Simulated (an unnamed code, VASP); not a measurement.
# AlGa8N9 (random wurtzite alloy of AlN and GaN) in two plane-wave programs, part 2 of 2

One calculation is typed for both programs; each brings its own data sets. How far apart do they land? Of the first pair: The structure shown is the start of the unnamed-code relaxation below; VASP solves that cell, so the two are compared at the walk's first step.

VASP 6.6.1 and the unnamed code.

So far: Set-up; the unnamed code: relaxation, PBE.

## 3. VASP: single point, PBE, start cell, pair 1

Level of this step: PBE; plane waves and PAW (Ga_d, N, Al) (VASP).

The same cell, functional, mesh and smearing now go to VASP, with its own data sets.

Lines of VASP's logs that name or quote its potential files are left out.

Contents of INCAR:

```
SYSTEM = AlGa8N9
PREC = Accurate
ENCUT = 520
EDIFF = 1E-06
NELM = 120
ISMEAR = -1
SIGMA = 0.025
LREAL = Auto
ALGO = Normal
GGA = PE
NBANDS = 360
LORBIT = 11
LWAVE = .FALSE.
LCHARG = .FALSE.
ISIF = 2
LASPH = .TRUE.
GGA_COMPAT = .FALSE.
EFERMI = MIDGAP
NCORE = 2
```

Contents of POSCAR:

```
AlGa8N9
1.0
    9.5412000000      0.0000000000      0.0000000000
   -4.7706000000      8.2629200000      0.0000000000
    0.0000000000      0.0000000000     10.3248000000
Ga N Al
32 36 4
Direct
    0.0017385823      0.0020936909      0.0010363397
    0.1110596248      0.2221611730      0.2481500852
    0.0014320306      0.0015853960      0.4991379978
    0.9993472703      0.3363459891      0.0004358438
    0.1087430360      0.5546344392      0.2485181311
    0.0017454796      0.3377256466      0.4965132497
    0.9963028620      0.6649949413      0.9973946227
    0.1093260314      0.8893224187      0.2537385712
    0.9940470715      0.6639420447      0.5025375794
    0.1144820959      0.8900969633      0.7490895707
    0.4466622482      0.2270141790      0.2481985123
    0.3336547098      0.9980854226      0.5020242523
    0.4452950647      0.2220159459      0.7490508291
    0.3367054787      0.3325942887      0.9994091895
    0.4439616750      0.5523471122      0.2490992562
    0.3364393229      0.3355835467      0.5021307919
    0.4506059768      0.5595358542      0.7518499148
    0.3295790746      0.6664109056      0.9988668061
    0.4416729993      0.8861758313      0.2500677979
    0.4464861289      0.8916097457      0.7488280645
    0.6703688787      0.0034007348      0.0017724314
    0.7793476987      0.2224274228      0.2483631644
    0.6678568311      0.0037638026      0.5025860065
    0.7823836417      0.2205757771      0.7534576941
    0.6657454524      0.3330420723      0.9982759957
    0.7748933008      0.5534968268      0.2491476832
    0.6650531646      0.3326426977      0.4968716101
    0.7755726487      0.5548764843      0.7488764916
    0.6655435387      0.6664956214      0.0015593522
    0.7763419483      0.8864783878      0.2494285604
    0.6667609000      0.6609648889      0.5028184565
    0.7771936839      0.8896491797      0.7487602665
    0.1109712092      0.2250657153      0.0615701999
    0.9967873873      0.0015611914      0.3100592748
    0.1095080854      0.2244242955      0.5615895707
    0.0029645878      0.0046714721      0.8102626685
    0.1048352333      0.5523108054      0.0613764916
    0.9988185333      0.3345548547      0.3119188749
    0.1102829703      0.5547796663      0.5622966062
    0.9995422637      0.3349542293      0.8104854331
    0.1108459266      0.8876038979      0.0595072060
    0.9968219244      0.6646076690      0.3105435456
    0.1114578432      0.8886809990      0.5633426313
    0.0017097235      0.6702957308      0.8083740121
    0.4471133509      0.2227178770      0.0606113436
    0.3306969657      0.9988357627      0.3129842709
    0.4448458300      0.2193776534      0.5593328684
    0.3317837872      0.0000242045      0.8132070355
    0.4457032760      0.5582409124      0.0625387417
    0.3344093098      0.3368058749      0.3140884085
    0.4497523418      0.5621257376      0.5608534790
    0.3356238716      0.3356924671      0.8081996746
    0.4443022533      0.8888141238      0.0660254920
    0.3317821114      0.6665198259      0.3106791415
    0.4409259959      0.8882453176      0.5627033938
    0.3369293791      0.6696664133      0.8104273206
    0.7806612283      0.2251383288      0.0580737641
    0.6683030151      0.9981580361      0.3130230126
    0.7753029324      0.2258039531      0.5637397335
    0.6685037198      0.0034854507      0.8113764916
    0.7768286456      0.5557115402      0.0634782272
    0.6676866693      0.3326063910      0.3099333643
    0.7794929030      0.5581682989      0.5620060437
    0.6647766356      0.3315655967      0.8126259104
    0.7816750180      0.8960754794      0.0609600186
    0.6681279670      0.6656484633      0.3109793894
    0.7800499473      0.8880879883      0.5575023245
    0.6642323292      0.6656968723      0.8112408957
    0.1106241225      0.2239523074      0.7472783976
    0.1068422602      0.5521534760      0.7499322021
    0.3371761637      0.0010407943      0.0005423834
    0.3323162861      0.6655758497      0.5002615063
```

Contents of KPOINTS:

```
Automatic mesh
0
Gamma
1 1 1
0 0 0
```

PAW data sets: Ga_d, N and Al (PBE family, release 64).

On the command line:

```
> mpirun -np 8 vasp_gam
```

Numbers of over 12 decimals in the logs are rounded to 6 here.

Output:

```text
[banner, memory and clock lines left out]
running    8 mpi-ranks, on    1 nodes
[...]
LDA part: xc-table for (Slater+PW92), standard interpolation
 POSCAR, INCAR and KPOINTS ok, starting setup
[...]
entering main loop
       N       E                     dE             d eps       ncg     rms          rms(c)
DAV:   1     0.149587712890E+05    0.14959E+05   -0.22200E+05   760   0.352E+03
DAV:   2     0.356135346024E+04   -0.11397E+05   -0.10803E+05   720   0.101E+03
DAV:   3     0.124515627879E+03   -0.34368E+04   -0.32129E+04   856   0.357E+02
DAV:   4    -0.435592864205E+03   -0.56011E+03   -0.54000E+03   752   0.143E+02
[...]
DAV:  19    -0.442025294442E+03   -0.52954E-05   -0.66145E-05   984   0.329E-02    0.987E-03
DAV:  20    -0.442025294942E+03   -0.50008E-06   -0.19988E-05   760   0.235E-02    0.603E-03
DAV:  21    -0.442025294883E+03    0.58935E-07   -0.52269E-06   768   0.205E-02
   1 F= -.44202529E+03 E0= -.44202529E+03  d E =-.139026E-17
```

Parts of OUTCAR (step 3):

```text
 POSITION                                       TOTAL-FORCE (eV/Angst)
 -----------------------------------------------------------------------------------
      0.00660      0.01730      0.01070         0.264600     -0.035325     -0.417909
     -0.00020      1.83570      2.56210        -0.094015      0.218690      0.383428
      0.00610      0.01310      5.15350         0.027020      0.016656      0.062880
      7.93040      2.77920      0.00450         0.518460     -0.402790     -0.374247
     -1.60840      4.58290      2.56590         0.039082      0.325578      0.308025
     -1.59450      2.79060      5.12640        -0.305764     -0.536927      0.600413
      6.33350      5.49480     10.29790         0.029983      0.447133      0.156750
     -3.19950      7.34840      2.61980         0.025346     -0.191922     -0.649675
      6.31700      5.48610      5.18860         1.044195      0.602963     -0.589932
     -3.15400      7.35480      7.73420        -0.655631      0.251627      0.271543
      3.17870      1.87580      2.56260        -0.106405     -0.794061      0.492353
     -1.57800      8.24710      5.18330        -0.412590      0.002020     -0.486647
      3.18950      1.83450      7.73380        -0.107000     -0.083332     -0.046082
      1.62590      2.74820     10.31870        -0.617463      0.303038     -0.289935
[...]
-----------------------------------------------------------------------------------
    total drift:                                0.004562      0.001672     -0.013252

  FREE ENERGIE OF THE ION-ELECTRON SYSTEM (eV)
  ---------------------------------------------------
  free  energy   TOTEN  =      -442.0252948829 eV

  energy  without entropy=     -442.0252948829  energy(sigma->0) =     -442.02529488

[... 1 further part left out ...]
```

The run ends at a pressure of 5.82 GPa, with forces up to 1.5 eV/Å.

## 4. Comparison

Known differences besides the potentials themselves: the cutoff is 420 eV in the unnamed code and 520 eV in VASP (PREC = Accurate, projectors in real space). Total energies have different zeros and are not compared.

Forces on 9 of the 72 atoms, those with the largest forces and the largest differences (eV/Å; atoms numbered as in POSCAR):

```
atom         unnamed x, y, z            VASP x, y, z
 Ga9    1.050, 0.608, -0.595    1.044, 0.603, -0.590
Ga24   -1.039, 0.540, -0.641   -1.028, 0.537, -0.638
Ga31   -0.409, 1.181, -0.887   -0.409, 1.178, -0.880
 N40    1.268, 0.513, -0.312    1.270, 0.512, -0.321
 N53   -0.522, 0.524, -1.296   -0.535, 0.531, -1.290
 N55   0.761, -0.943, -0.516   0.752, -0.950, -0.517
 N56  -1.155, -0.752, -0.222  -1.165, -0.756, -0.226
 N63   -0.243, -1.061, 0.164   -0.245, -1.048, 0.160
 N68     0.844, 0.600, 0.371     0.832, 0.592, 0.364
```

The forces differ by 4.6 meV/Å r.m.s., which is 1.0 % of the r.m.s. force of 0.468 eV/Å (both taken over all components).

## 5. The unnamed code: relaxation, PBE

This run makes the geometry at which the two programs are then compared. The cell compared in this pair holds 837.99 Å³, against 813.99 Å³ for the pair before.

The structure compared here is the end of the unnamed-code relaxation.

This is the run of step 2 again, met here at its other cell.

## 6. VASP: single point, PBE, relaxed cell, pair 2

The same cell, functional, mesh and smearing now go to VASP, with its own data sets.

INCAR: that of step 3 with these lines changed.

```diff
@@ -2,3 +2,3 @@
 PREC = Accurate
-ENCUT = 520
+ENCUT = 600
 EDIFF = 1E-06
```

Contents of POSCAR:

```
AlGa8N9
1.0
    9.6474750000     -0.0002330000     -0.0000310000
   -4.8239390000      8.3552940000      0.0000260000
   -0.0000340000      0.0000130000     10.3961100000
Ga N Al
32 36 4
Direct
    0.0010700000      0.0010200000      0.9988400000
    0.1111100000      0.2230300000      0.2501200000
    0.0009200000      0.0015200000      0.5011600000
    0.0009700000      0.3346400000      0.9978400000
    0.1121700000      0.5563600000      0.2514200000
    0.0020700000      0.3352400000      0.5025100000
    0.0013300000      0.6676300000      0.9988600000
    0.1113700000      0.8895300000      0.2489300000
    0.0017700000      0.6671500000      0.5012300000
    0.1121900000      0.8899300000      0.7512700000
    0.4440400000      0.2224500000      0.2488400000
    0.3334700000      0.9997600000      0.4999900000
    0.4432100000      0.2217200000      0.7511400000
    0.3331700000      0.3333000000      0.9989600000
    0.4435400000      0.5565000000      0.2513000000
    0.3325500000      0.3339600000      0.5012200000
    0.4425700000      0.5554900000      0.7488100000
    0.3329800000      0.6678500000      0.9989600000
    0.4434800000      0.8881900000      0.2501500000
    0.4428900000      0.8886700000      0.7500500000
    0.6656000000      0.0003400000      0.9999800000
    0.7786700000      0.2231600000      0.2500100000
    0.6655100000      0.9996200000      0.4998800000
    0.7794900000      0.2236200000      0.7498300000
    0.6660300000      0.3331800000      0.9999000000
    0.7782700000      0.5563700000      0.2498600000
    0.6664100000      0.3336600000      0.4997200000
    0.7786800000      0.5560800000      0.7497000000
    0.6664100000      0.6671100000      0.9997800000
    0.7782200000      0.8896400000      0.2498900000
    0.6658600000      0.6671500000      0.4997900000
    0.7786600000      0.8902800000      0.7497500000
    0.1110200000      0.2231100000      0.0609800000
    0.0005700000      0.0007300000      0.3114800000
    0.1113000000      0.2226500000      0.5672100000
    0.0029600000      0.0063900000      0.8090600000
    0.1113600000      0.5558800000      0.0620700000
    0.0004800000      0.3340600000      0.3130300000
    0.1170800000      0.5591700000      0.5651700000
    0.0060900000      0.3372400000      0.8066100000
    0.1163700000      0.8919900000      0.0583700000
    0.0005400000      0.6675900000      0.3116100000
    0.1116300000      0.8897100000      0.5621800000
    0.0031500000      0.6640400000      0.8086900000
    0.4414300000      0.2173100000      0.0586600000
    0.3333300000      0.0005700000      0.3110000000
    0.4442900000      0.2223300000      0.5618200000
    0.3336700000      0.0003200000      0.8171600000
    0.4438100000      0.5560800000      0.0613400000
    0.3333000000      0.3335300000      0.3116000000
    0.4416700000      0.5589000000      0.5589300000
    0.3280000000      0.3314800000      0.8089500000
    0.4412900000      0.8915300000      0.0597400000
    0.3332400000      0.6674700000      0.3178400000
    0.4415700000      0.8840400000      0.5599000000
    0.3276800000      0.6643700000      0.8093600000
    0.7789700000      0.2232900000      0.0604300000
    0.6663600000      0.0004200000      0.3104700000
    0.7778100000      0.2226500000      0.5608300000
    0.6662300000      0.0004300000      0.8107900000
    0.7784600000      0.5564300000      0.0604900000
    0.6663600000      0.3336700000      0.3103400000
    0.7779600000      0.5562000000      0.5606900000
    0.6667400000      0.3337800000      0.8110500000
    0.7783100000      0.8897600000      0.0605200000
    0.6667000000      0.6672100000      0.3107200000
    0.7778700000      0.8895000000      0.5608800000
    0.6661200000      0.6668900000      0.8104600000
    0.1112300000      0.2236400000      0.7508600000
    0.1116800000      0.5555600000      0.7497500000
    0.3334600000      0.0003300000      0.0009500000
    0.3325200000      0.6670500000      0.5022700000
```

KPOINTS is that of step 3.

On the command line:

```
> mpirun -np 8 vasp_gam
```

Output:

```text
[... set-up lines as in an earlier step ...]
 entering main loop
       N       E                     dE             d eps       ncg     rms          rms(c)
DAV:   1     0.159566974116E+05    0.15957E+05   -0.24110E+05   752   0.379E+03
DAV:   2     0.386502794924E+04   -0.12092E+05   -0.11467E+05   720   0.110E+03
DAV:   3     0.178899041257E+03   -0.36861E+04   -0.34692E+04   872   0.381E+02
DAV:   4    -0.431115897231E+03   -0.61001E+03   -0.58236E+03   784   0.154E+02
[...]
DAV:  18    -0.443613492063E+03   -0.74849E-05   -0.74904E-05  1016   0.362E-02    0.517E-03
DAV:  19    -0.443613493408E+03   -0.13445E-05   -0.16084E-05   704   0.196E-02    0.256E-03
DAV:  20    -0.443613494265E+03   -0.85683E-06   -0.71406E-06   648   0.157E-02
   1 F= -.44361349E+03 E0= -.44361349E+03  d E =-.309166E-16
```

OUTCAR, selected parts (step 6):

```text
 POSITION                                       TOTAL-FORCE (eV/Angst)
 -----------------------------------------------------------------------------------
      0.00537      0.00854     10.38405        -0.000035      0.001797     -0.000049
     -0.00396      1.86346      2.60028        -0.001426      0.000241     -0.001322
      0.00153      0.01271      5.21011         0.000261     -0.002125      0.000522
     -1.60496      2.79603     10.37366        -0.000123     -0.000639      0.001987
     -1.60170      4.64853      2.61380        -0.000606     -0.002954      0.000522
     -1.59722      2.80103      5.22416        -0.001143     -0.002873     -0.002503
     -3.20781      5.57826     10.38428         0.001399     -0.001167      0.000531
     -3.21661      7.43226      2.58792        -0.000726      0.001625      0.003347
     -3.20123      5.57424      5.21086        -0.002436      0.003054      0.000076
     -3.21064      7.43561      7.81031         0.000691     -0.000268     -0.001310
      3.21077      1.85853      2.58696         0.000255     -0.000104      0.002516
     -1.60565      8.35322      5.19797        -0.000966      0.000794     -0.001397
      3.20627      1.85244      7.80893         0.002480      0.001102     -0.000127
      1.60640      2.78475     10.38530        -0.002369     -0.000145      0.000236
[...]
-----------------------------------------------------------------------------------
    total drift:                                0.001476      0.004033      0.014063

  FREE ENERGIE OF THE ION-ELECTRON SYSTEM (eV)
  ---------------------------------------------------
  free  energy   TOTEN  =      -443.6134942645 eV

  energy  without entropy=     -443.6134942645  energy(sigma->0) =     -443.61349426
```

The run ends at a pressure of -0.13 GPa, with forces up to 0.020 eV/Å.

## 7. Comparison

What differs besides the data sets and the points named for the pairs above, as far as they apply: the cutoff is 420 eV in the unnamed code and 600 eV in VASP (PREC = Accurate, projectors in real space). Total energies have different zeros and are not compared.

Both answers:

```
              quantity  unnamed  VASP  difference
        pressure (GPa)    0.00  -0.13       +0.13
gap on the k mesh (eV)   1.930  1.934      -0.004
```

The largest component of a force difference here is 16 meV/Å. A gap on the mesh is an upper bound, since the band edges may lie between its points.

## 8. Outcome

| Quantity | Value |
| --- | --- |
| r.m.s. force difference (single point, PBE, start cell, pair 1) | 0.97 % of the r.m.s. force |
| difference in gap on the k mesh (single point, PBE, relaxed cell, pair 2) | -0.0041 eV |

What this shows: The r.m.s. force difference is 0.97 % of the r.m.s. force (single point, PBE, start cell, pair 1), within the 3 % picked in this series as the mark of a large difference. Such differences can come from data sets, numerical settings and the points named under the comparisons, not from the functional's error against experiment.

[Lines on the potential files, build, host, timing and source positions are cut from VASP's logs without a mark.]

[Logs are printed without paths, hosts, clocks, repeated set-up lines and the standing remarks that a program may print on its own settings, such as how far it seeks lower states.]

[Hosts, paths, dates, database ids (printed as entryN), source tags and the programs' standing remarks are cut or masked in the printed files.]

[VASP runs that did not converge can be left out without a line of their own.]
